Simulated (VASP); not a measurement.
Input:

```xyz
2
Lattice="1.7915 -3.1029 0.0000 1.7915 3.1029 0.0000 0.0000 0.0000 5.5348" Properties=species:S:1:pos:R:3 pbc="T T T"
Er     1.7915     1.0343     1.3837
Er     1.7915    -1.0343     4.1761
```

The numbers are results of PBE GGA, VASP's PBE PAW potentials (set 64) (plane waves; VASP), not measurements. Run with 480 eV cut-off, 12×12×6 Γ-centred mesh, first-order Methfessel-Paxton smearing of 0.10 eV, potentials Er_3.

The 4f electrons are frozen in the core of the lanthanide potential, so 4f levels, which can set the real gap, and their magnetism are missing.

Question: Give the force on each atom (eV/Å).

Answer: 
```tsv
atom	Fx	Fy	Fz
Er1	0.000	0.000	0.107
Er2	0.000	0.000	-0.107
```

Question: Give the stress tensor in GPa (positive for a compressed cell).

Answer: 
```
0.10  0.00  0.00
0.00  0.10  0.00
0.00  0.00  0.22
```
The pressure is its mean diagonal, 0.14 GPa.

The compound is Er in the hcp structure. This cell was strained or had an atom moved on purpose.
